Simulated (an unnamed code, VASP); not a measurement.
## Ag2Ir (Ag-Ir-Ag stack, (100) layers): VASP beside the unnamed code

Wanted: the spread between two codes on one cell, functional and k mesh. The structure shown is the end of the unnamed-code relaxation below.

Program: the unnamed code. Level of theory: plane waves, with VASP 6.6.1 beside it; PBE. Results are calculated unless marked as measured.

**1. The starting structure**

The cell holds 3 atoms: 2 Ag and 1 Ir. Its edges and angles: a = 2.703 Å, b = 2.703 Å, c = 31.480 Å, α = 90.0°, β = 90.0°, γ = 90.0°. It derives from Ag2Ir. Vacuum lies along c. The height across the vacuum is the one that the program set for its solve, not the one typed.

**2. The unnamed code: relaxation, PBE**

The unnamed code runs on its PAW soft_1 files.

This run makes the geometry at which the two programs are then compared.

File input.yaml:

```yaml
crystal:
  lattice:
    - [2.71529, 0.0, 0.0]
    - [0.0, 2.71529, 0.0]
    - [0.0, 0.0, 14.84]
  atoms:
    - { symbol: Ag, position: [0.0, 0.0, 0.37061995] }
    - { symbol: Ir, position: [0.5, 0.5, 0.5] }
    - { symbol: Ag, position: [0.0, 0.0, 0.62938005] }
  periodic: [true, true, false]
kpoints:
  mp_grid: { grid: [8, 8, 1] }
hamiltonian:
  xc: pbe
  pseudopotentials: { kind: paw, paw: { folder: soft_1 } }
scf:
  occupations: { method: gaussian, width: 0.1 }
output:
  forces: true
  stress: true
  eigenvalues: true
relax:
  adjacent_minimum: "off"
  f_tol: 0.05
  max_steps: 80
  cell: { stress_2d_tol: 0.02 }
```

Started as:

```bash
> dft run input.yaml --threads 4 --pin off --max-ram 12288MiB --backend cpu --events-out ev --progress --plain --runs-dir out
```

Numbers of over 12 decimals in the logs are rounded to 6 here.

What it wrote:

```text
Warning: crystal.periodic: the lattice vector that does not repeat stood 0.000° off the slab's normal, 14.840 Å along it as the deck builds it. The run solves the slab on a vector along the normal, 31.480 Å long, with every atom where it was (on the deck's vector they left 11.00 Å outside them, and the widest stretch free of ions among them is 1.92 Å). A fractional position that the run reports is one of the run's ce [...]
The last accepted step is kept in <dir> (removed where the run ends without a failure and the disk answers)
crystal.periodic: the lattice vector that does not repeat stood 0.000° off the slab's normal, 14.840 Å along it as the deck builds it. The run solves the slab on a vector along the normal, 31.480 Å long, with every atom where it was (on the deck's vector they left 11.00 Å outside them, and the widest stretch free of ions among them is 1.92 Å). A fractional position that the run reports is one of the run's cell, which [...]
Engine: dft, aarch64-unknown-linux-gnu
Pseudopotentials: kind: paw
Pseudopotential: Ag, paw, valence charge 19, recommended cutoff 420 eV (normal), soft_1/Ag.paw
Pseudopotential: Ir, paw, valence charge 17, recommended cutoff 420 eV (normal), soft_1/Ir.paw
Functional definition: PBE
  parameter kappa = 0.804
  parameter beta = 0.066725
  exchange = pbe_x(kappa = kappa, mu = beta*pi^2/3)
  correlation = pbe_c(beta = beta)
Crystal: 3 atoms, lattice volume = 232.096 Å³
Basis set: ecut = 420 eV, 4597 PW (Γ), exchange–correlation on 40×40×432 points (8 copies of the dense FFT grid, shifted against one another)
Bands: 33, of which v1, the nominal top of the filled ones, is band 28 counted from 1 (27 counted from 0)
Symmetry: 16 space group operations
Space group: P4/mmm (ITA 123), of the structure as read, at distance tolerance 6.1e-5 Å
k-points: 15 of 64
Non-local potential: Ag, projectors of the file, l = 0: 3, l = 1: 2, l = 2: 2, l = 3: 1
Non-local potential: Ir, projectors of the file, l = 0: 3, l = 1: 2, l = 2: 2, l = 3: 1
PAW form: soft (Blöchl's): semilocal exchange-correlation on the pseudo side does not see the compensation charge
PAW one-centre angular grid: Ag, 590 points (default); XC on 64 Gauss nodes
PAW one-centre angular grid: Ir, 590 points (default); XC on 64 Gauss nodes
Initial density: superposition of atomic densities (neutral atoms: chi_scale 0, normalization atom)
Initial wavefunctions: pseudopotential atomic-orbital guess
Functional: x = pbe(κ = 0.804, μ = 0.219515), c = pbe(β = 0.066725)
SCF iter   1: F=—  HF=-27117.922799 eV  |F-HF|=—  |Δ(HF+E_count)|=         —  Δρ=5.08e-2  dr2=2.02e1  ethr=3.10e-3  ⟨swp⟩=14.9  Hψ=3826  notcnv=0
preconditioner: auto → LDOS  [metal: Δε(μ)=0.067 eV  Ē_g=8.072 eV  σ=0.100 eV  W_gap=0.35  n_scr=20 (ndim 8)  ℏωp=13.6 eV  f_vac=0.756  D(μ)=4.67/eV (n_scr^D=18)  β→1.0]
SCF iter   2: F=—  HF=-27116.704822 eV  |F-HF|=—  |Δ(HF+E_count)|=    1.22e0  Δρ=3.75e-2  dr2=5.58e0  ethr=3.10e-3  ⟨swp⟩=4.3  Hψ=1329  notcnv=0  defer=13
[...]
Basis set: ecut = 420 eV, 4581 PW (Γ), exchange–correlation on 40×40×432 points (8 copies of the dense FFT grid, shifted against one another)
iter 1 solved again at ethr=1.31e-6 eV; its pass at ethr=3.10e-3 eV (dr2=7.19e-4 eV) is discarded
SCF iter   1: F=—  HF=-27116.062246 eV  |F-HF|=—  |Δ(HF+E_count)|=         —  Δρ=5.00e-4  dr2=6.13e-4  ethr=1.31e-6  ⟨swp⟩=4.8  Hψ=3715  notcnv=0
preconditioner: auto → LDOS  [metal: Δε(μ)=0.037 eV  Ē_g=7.729 eV  σ=0.100 eV  W_gap=0.20  n_scr=20 (ndim 8)  ℏωp=13.6 eV  f_vac=0.740  D(μ)=4.60/eV (n_scr^D=18)  β→1.0]
SCF iter   2: F=—  HF=-27116.062165 eV  |F-HF|=—  |Δ(HF+E_count)|=   8.13e-5  Δρ=3.86e-4  dr2=3.00e-4  ethr=1.11e-6  ⟨swp⟩=2.9  Hψ=951  notcnv=0
SCF iter   3: F=—  HF=-27116.062099 eV  |F-HF|=—  |Δ(HF+E_count)|=   6.56e-5  Δρ=8.39e-5  dr2=3.37e-5  ethr=5.46e-7  ⟨swp⟩=3.1  Hψ=1090  notcnv=0
SCF iter   4: F=—  HF=-27116.062108 eV  |F-HF|=—  |Δ(HF+E_count)|=   8.57e-6  Δρ=2.62e-5  dr2=3.27e-6  ethr=6.13e-8  ⟨swp⟩=3.3  Hψ=987  notcnv=0
SCF iter   5: F=—  HF=-27116.062108 eV  |F-HF|=—  |Δ(HF+E_count)|=   3.92e-8  Δρ=1.57e-5  dr2=2.13e-6  ethr=5.94e-9  ⟨swp⟩=3.5  Hψ=1103  notcnv=0
SCF iter   6: F=-27116.062108 eV  HF=-27116.062108 eV  |F-HF|=1.57e-7  |Δ(HF+E_count)|=   5.42e-8  Δρ=5.53e-6  dr2=6.98e-8  ethr=5.45e-10  ⟨swp⟩=10.2  Hψ=3219  notcnv=0
SCF 5 converged in 6 iterations: F = -27116.062108 eV  dr2 = 6.98e-8
relax step   5: F+E_penalty+E_count = -27116.06210780 eV  Δ(F+E_penalty+E_count) = -2.379e-3 eV  max|allowed force component| = 1.307e-2 eV/Å  Δτ_max = 0.0131 Å  P = -0.055 N/m  Ω = 229.888 Å³  energy of the carried Pulay correction = +3.588e-4 eV  fix = [c, alpha, beta]  reactions: c +0.000 N/m  (6 SCF iters, dr2 threshold 3.00e-7 eV, accepted)
[...]
relax step   6: F+E_penalty+E_count = -27116.06213737 eV  Δ(F+E_penalty+E_count) = -2.957e-5 eV  max|allowed force component| = 1.449e-3 eV/Å  Δτ_max = 0.0037 Å  P = +0.012 N/m  Ω = 229.953 Å³  energy of the carried Pulay correction = +3.481e-4 eV  fix = [c, alpha, beta]  reactions: c +0.000 N/m  (6 SCF iters, dr2 threshold 3.96e-9 eV, accepted)
[...]
relax step   7: F+E_penalty+E_count = -27116.06181868 eV  Δ(F+E_penalty+E_count) = +3.187e-4 eV  max|allowed force component| = 1.510e-3 eV/Å  Δτ_max = 0.0000 Å  P = +0.002 N/m  Ω = 229.953 Å³  fix = [c, alpha, beta]  reactions: c +0.000 N/m  stress off target by 2.43e-3 N/m on what of the cell is left free  SCF on the basis re-selected at this cell (its energy is not comparable with the rows above)  (7 SCF iters)
basis re-selected at this cell: Δ(F+E_penalty+E_count) = +3.187e-4 eV, ΔP = -0.010 N/m vs the last step (what re-selecting the basis moved, of the pressure what is left beyond the Pulay correction that the steps carried, after the strain that the cell walked since its last selection, with what the two solves' SCF thresholds leave and, on support functions, any second-order correction that the steps lacked; it is no m [...]
SCF converged after 7 iterations
Free energy (F): -27116.061819 eV
Harris-Foulkes:  -27116.061819 eV  (|F-HF|=4.00e-11)
Internal energy: -27116.038748 eV  (E = F + TS)
E sigma→0 (E₀):  -27116.050283 eV
Entropy (-TS):   -0.023071 eV (-7.690 meV/atom)
Fermi energy:    -4.781419 eV
--- Per-component energies (eV) ---
  E_band       = -1877.226182
  E_kinetic    = 1475.317114
  E_local      = -220190.484002  (includes V_loc(G=0)·N_el)
  E_nonlocal   = 254.788561
  E_hartree    = 109261.010703
  E_xc         = -546.152600
  E_vxc        = -656.226367  (∫ρ·V_xc dr)
  E_paw        = -17177.045042  (= ΣΔE_a)
  E_vpaw       = -1282.643929  (= ΣTr[D̂ρ^β])
  E_aug_tail   = 0.001148  (compensation charges beyond the density's cutoff)
  E_ewald      = 99806.525371
  E_smearing   = -0.023071  (= −TS)
  E_closure    = -0.000000  (closes the sum)
  Σ components = -27116.061819   (vs F -27116.061819, Δ=0.00e0)
--- Forces (eV/Å), atoms counted from 1 ---
  atom   1  Ag     0.00000000     0.00000000    -0.00151015
  atom   2  Ir     0.00000000    -0.00000000     0.00000000
  atom   3  Ag     0.00000000     0.00000000     0.00151015
  max |Σ_I F_I| component: 6.31e-30 eV/Å
--- 2D stress c σ (N/m, compression-positive) ---
        0.002427       0.000000       0.000000
        0.000000       0.002427       0.000000
        0.000000       0.000000       0.000000
  P = ½ c Tr σ = 0.0024 N/m
--- Band table (eV; the first three rows and the last of 15) ---
  k-point 0: bands = [... 24 lower, -7.4442, -7.4324, -5.4335, -4.8033, -4.8033, -3.8619, -3.8324, -0.2885, ... 1 higher]
  k-point 1: bands = [... 24 lower, -7.6082, -7.6053, -5.4751, -4.9370, -4.7607, -4.1809, -2.7533, 0.0151, ... 1 higher]
  k-point 2: bands = [... 24 lower, -7.9334, -6.9249, -5.7723, -4.9101, -4.6787, -3.8373, -1.1133, 0.9145, ... 1 higher]
  k-point 14: bands = [... 24 lower, -6.6020, -5.0660, -2.2176, -0.7575, -0.7575, 2.2034, 2.2034, 4.0309, ... 1 higher]
--- Relaxed structure (6 steps of the walk, 6 accepted, 1 SCFs on fresh bases) ---
  F+E_penalty+E_count = -27116.06181868 eV   max|allowed force component| = 1.510e-3 eV/Å   (the final SCF, on the basis selected at the relaxed cell)
  cell:  # Å, volume = 229.9534 Å³
    - [2.702729, 0, 0.0]
    - [0, 2.702729, 0.0]
    - [0.0, 0.0, 31.479999768]
  atoms:
    - { symbol: Ag, position: [0, 0, 0.166253] }
    - { symbol: Ir, position: [0.5, 0.5, 0.235705] }
    - { symbol: Ag, position: [0, 0, 0.305157] }
```

Wall time 18 s (4 threads of Arm Neoverse V1, shared host); peak memory 0.54 GiB.

Reading the cycles: dr2 is the Hartree energy of the density residual (eV), the measure of convergence; HF is the Harris–Foulkes estimate of the energy, which meets the free energy F at convergence.

**3. VASP: single point, PBE**

The same cell, functional, mesh and smearing now go to VASP, with its own data sets.

Lines of VASP's logs that name or quote its potential files are left out.

File INCAR:

```
SYSTEM = Ag2Ir
PREC = Accurate
ENCUT = 520
EDIFF = 1E-6
ISMEAR = 0
SIGMA = 0.1
LREAL = .FALSE.
LASPH = .TRUE.
NELM = 60
ALGO = Fast
ISIF = 2
LWAVE = .FALSE.
LCHARG = .FALSE.
LDIPOL = .TRUE.
IDIPOL = 3
DIPOL = 0.5 0.5 0.236
GGA = PE
NBANDS = 22
```

File POSCAR:

```
Ag2Ir
1.0
    2.7027293470      0.0000000000      0.0000000000
    0.0000000000      2.7027293470      0.0000000000
    0.0000000000      0.0000000000     31.4799997680
Ag Ir
2 1
Direct
    0.0000000000      0.0000000000      0.1662530777
    0.0000000000      0.0000000000      0.3051573451
    0.5000000000      0.5000000000      0.2357052114
```

File KPOINTS:

```
Automatic mesh
0
G
  8 8 1
  0 0 0
```

PAW data sets: Ag and Ir (PBE family, release 64).

Started as:

```bash
> mpirun -np 1 vasp_std > vasp.out
```

What it wrote:

```text
[banner, memory and clock lines left out]
POSCAR found type information on POSCAR AgIr
 POSCAR found :  2 types and       3 ions
 LDA part: xc-table for (Slater+PW92), standard interpolation
 POSCAR, INCAR and KPOINTS ok, starting setup
 FFT: planning ... GRIDC
 FFT: planning ... GRID_SOFT
 FFT: planning ... GRID
 WAVECAR not read
 entering main loop
N       E                     dE             d eps       ncg     rms          rms(c)
DAV:   1     0.214808751889E+03    0.21481E+03   -0.11676E+04   660   0.108E+03
DAV:   2     0.459638091373E+00   -0.21435E+03   -0.19746E+03   758   0.260E+02
DAV:   3    -0.128712826277E+02   -0.13331E+02   -0.12206E+02   832   0.645E+01
DAV:   4    -0.131768699998E+02   -0.30559E+00   -0.30012E+00   756   0.106E+01
DAV:   5    -0.131826239843E+02   -0.57540E-02   -0.57467E-02   834   0.133E+00    0.123E+01
RMM:   6    -0.123993345323E+02    0.78329E+00   -0.21036E+00   675   0.113E+01    0.634E+00
RMM:   7    -0.123803938049E+02    0.18941E-01   -0.50673E-01   686   0.449E+00    0.366E+00
RMM:   8    -0.123804732584E+02   -0.79453E-04   -0.22932E-01   769   0.391E+00    0.167E+00
RMM:   9    -0.123213550272E+02    0.59118E-01   -0.84897E-02   698   0.247E+00    0.546E-01
RMM:  10    -0.123161386093E+02    0.52164E-02   -0.13312E-02   714   0.116E+00    0.140E-01
RMM:  11    -0.123160416338E+02    0.96976E-04   -0.22518E-03   742   0.273E-01    0.757E-02
RMM:  12    -0.123160475854E+02   -0.59516E-05   -0.28664E-04   756   0.123E-01    0.363E-02
RMM:  13    -0.123160346758E+02    0.12910E-04   -0.17564E-04   749   0.817E-02    0.217E-02
RMM:  14    -0.123160559320E+02   -0.21256E-04   -0.31222E-05   751   0.441E-02    0.123E-02
RMM:  15    -0.123160955622E+02   -0.39630E-04   -0.16116E-05   755   0.231E-02    0.638E-03
RMM:  16    -0.123161153937E+02   -0.19832E-04   -0.39956E-06   575   0.101E-02    0.519E-03
RMM:  17    -0.123161478230E+02   -0.32429E-04   -0.43850E-06   571   0.925E-03    0.313E-03
RMM:  18    -0.123161604839E+02   -0.12661E-04   -0.89188E-07   516   0.620E-03    0.159E-03
RMM:  19    -0.123161714393E+02   -0.10955E-04   -0.70816E-07   511   0.376E-03    0.750E-04
RMM:  20    -0.123161752806E+02   -0.38413E-05   -0.13554E-07   362   0.219E-03    0.521E-04
RMM:  21    -0.123161779512E+02   -0.26707E-05   -0.11082E-07   314   0.164E-03    0.333E-04
RMM:  22    -0.123161788230E+02   -0.87172E-06   -0.38848E-08   261   0.140E-03
   1 F= -.12316179E+02 E0= -.12304641E+02  d E =-.230766E-01
```

Hardware: 1 MPI rank of an x86-64 processor (model not recorded), shared host.

OUTCAR, selected parts (step 3):

```text
 ion  position               nearest neighbor table
   1  0.000  0.000  0.166-   3 2.90   3 2.90   3 2.90   3 2.90
   2  0.000  0.000  0.305-   3 2.90   3 2.90   3 2.90   3 2.90
   3  0.500  0.500  0.236-   2 2.90   2 2.90   2 2.90   2 2.90   1 2.90   1 2.90   1 2.90   1 2.90

----------------------------------------------------------------------------------------

  volume of cell :     229.9534

  direct lattice vectors                    reciprocal lattice vectors
     2.702729347  0.000000000  0.000000000     0.369996352  0.000000000  0.000000000
     0.000000000  2.702729347  0.000000000     0.000000000  0.369996352  0.000000000
     0.000000000  0.000000000 31.479999768     0.000000000  0.000000000  0.031766201

 Following reciprocal coordinates:
            Coordinates               Weight
  0.000000  0.000000  0.000000      1.000000
  0.125000  0.000000  0.000000      4.000000
  0.250000  0.000000  0.000000      4.000000
  0.375000  0.000000  0.000000      4.000000
  0.500000  0.000000  0.000000      2.000000
  0.125000  0.125000  0.000000      4.000000
  0.250000  0.125000  0.000000      8.000000
  0.375000  0.125000  0.000000      8.000000
  0.500000  0.125000  0.000000      4.000000
  0.250000  0.250000  0.000000      4.000000
  0.375000  0.250000  0.000000      8.000000
  0.500000  0.250000  0.000000      4.000000
  0.375000  0.375000  0.000000      4.000000
  0.500000  0.375000  0.000000      4.000000
  0.500000  0.500000  0.000000      1.000000
   k-points           NKPTS =     15   k-points in BZ     NKDIM =     15   number of bands    NBANDS=     22
   number of dos      NEDOS =    301   number of ions     NIONS =      3
   total plane-waves  NPLWV =  96000
   dimension x,y,z NGX =    20 NGY =   20 NGZ =  240
   dimension x,y,z NGXF=    40 NGYF=   40 NGZF=  480
[...]
20       3.1134      0.00000
     21       3.3713      0.00000
     22       3.5841      0.00000

 k-point     7 :       0.2500    0.1250    0.0000
  band No.  band energies     occupation
      1      -8.3622      2.00000
      2      -7.2428      2.00000
      3      -7.2252      2.00000
      4      -6.6700      2.00000
      5      -6.4096      2.00000
      6      -6.2334      2.00000
      7      -5.9487      2.00000
      8      -5.9453      2.00000
      9      -5.6341      2.00000
     10      -5.4406      2.00000
     11      -5.3526      2.00000
     12      -5.3394      2.00000
     13      -4.9459      2.00000
     14      -3.9746      2.00000
     15      -2.7112      2.00000
     16      -2.4917      2.00000
     17      -1.9965      1.49773
     18      -0.6037      0.00000
     19       2.2480      0.00000
     20       4.0154      0.00000
     21       4.3888      0.00000
     22       4.5303      0.00000

 k-point     8 :       0.3750    0.1250    0.0000
  band No.  band energies     occupation
      1      -7.8544      2.00000
      2      -7.2357      2.00000
      3      -6.9807      2.00000
      4      -6.7690      2.00000
      5      -6.4735      2.00000
      6      -6.2806      2.00000
      7      -6.0285      2.00000
      8      -5.9640      2.00000
      9      -5.4821      2.00000
     10      -5.3357      2.00000
     11      -5.2940      2.00000
     12      -4.3967      2.00000
     13      -4.2410      2.00000
     14      -3.3613      2.00000
     15      -2.6727      2.00000
     16      -1.9671      1.20214
     17      -1.2582      0.00000
     18       0.8563      0.00000
     19       3.4882      0.00000
     20       3.6410      0.00000
     21       5.3713      0.00000
     22       5.5224      0.00000

 k-point     9 :       0.5000    0.1250    0.0000
  band No.  band energies     occupation
      1      -7.8019      2.00000
      2      -7.3001      2.00000
      3      -6.9534      2.00000
      4      -6.8442      2.00000
      5      -6.5088      2.00000
      6      -6.1754      2.00000
      7      -6.1183      2.00000
      8      -6.0357      2.00000
      9      -5.4305      2.00000
     10      -5.3613      2.00000
     11      -5.2484      2.00000
     12      -3.8786      2.00000
     13      -3.6620      2.00000
     14      -3.3642      2.00000
     15      -2.5652      2.00000
     16      -0.5636      0.00000
     17      -0.1404      0.00000
     18       1.3353      0.00000
     19       2.2278      0.00000
     20       2.7187      0.00000
     21       4.8054      0.00000
     22       6.8354      0.00000

------------------------ aborting loop because EDIFF is reached ----------------------------------------

 vacuum level on the upper side and lower side of the slab       (xc-potential included)        -0.008        -0.008

  FORCE on cell =-STRESS in cart. coord.  units (eV):
  Direction    XX          YY          ZZ          XY          YZ          ZX
  --------------------------------------------------------------------------------------
  augment   222.48251   222.48251   226.08889    -0.00000     0.00000     0.00000
  -------------------------------------------------------------------------------------
  Total       -0.0332355     -0.0332355     -0.0221707      0.0000000      0.0000000     -0.0000000
  in kB       -0.2315648     -0.2315648     -0.1544723      0.0000000      0.0000000     -0.0000000
  external PRESSURE =      -0.2058673 kB  Pullay stress =       0.0000000 kB

 VOLUME and BASIS-vectors are now :
 -----------------------------------------------------------------------------
  energy-cutoff  :      520.00
  volume of cell :      229.95
      direct lattice vectors                 reciprocal lattice vectors
     2.702729347  0.000000000  0.000000000     0.369996352  0.000000000  0.000000000
     0.000000000  2.702729347  0.000000000     0.000000000  0.369996352  0.000000000
     0.000000000  0.000000000 31.479999768     0.000000000  0.000000000  0.031766201

 POSITION                                       TOTAL-FORCE (eV/Angst)
 -----------------------------------------------------------------------------------
      0.00000      0.00000      5.23365        -0.000000      0.000000     -0.000568
      0.00000      0.00000      9.60635        -0.000000      0.000000      0.000568
      1.35136      1.35136      7.42000         0.000000      0.000000     -0.000000
 -----------------------------------------------------------------------------------
    total drift:                                0.000000      0.000000     -0.000116

  FREE ENERGIE OF THE ION-ELECTRON SYSTEM (eV)
  ---------------------------------------------------
  free  energy   TOTEN  =       -12.3161788230 eV

  energy  without entropy=      -12.2931022661  energy(sigma->0) =      -12.30464054

 vacuum level on the upper side and lower side of the slab         2.821         2.821

[... 6 further parts left out ...]
```

This run has no spin polarisation. Its electron count is odd, so without a moment it is a metal by construction.

**4. Side by side**

Known differences besides the potentials themselves: the unnamed code cuts the interaction across the vacuum, VASP repeats the sheet with a dipole correction (LDIPOL); the data sets hold 55 valence electrons in the unnamed code (on its PAW soft_1 files) and 31 in VASP; the cutoff is 420 eV in the unnamed code and 520 eV in VASP. Total energies have different zeros and are not compared.

Where the cell holds vacuum, a pressure given here is an average over it and none of the material.

**5. What came out**

| Item | Value |
| --- | --- |
| r.m.s. force difference (single point, PBE) | 0.44 meV/Å |

The r.m.s. force difference is 0.44 meV/Å (single point, PBE), within the 12 meV/Å picked in this series as the mark of a large difference. The data sets hold unlike numbers of valence electrons (55 in the unnamed code and 31 in VASP), so part of the differences may come from the potentials. How closely two codes agree says nothing of how well the functional describes the real material.

[Lines on the potential files, build, host, timing and source positions are cut from VASP's logs without a mark.]

[Logs are printed without paths, hosts, clocks, repeated set-up lines and the standing remarks that a program may print on its own settings, such as how far it seeks lower states.]

[Hosts, paths, dates, database ids (printed as entryN), source tags and the programs' standing remarks are cut or masked in the printed files.]

[VASP runs that did not converge can be left out without a line of their own.]
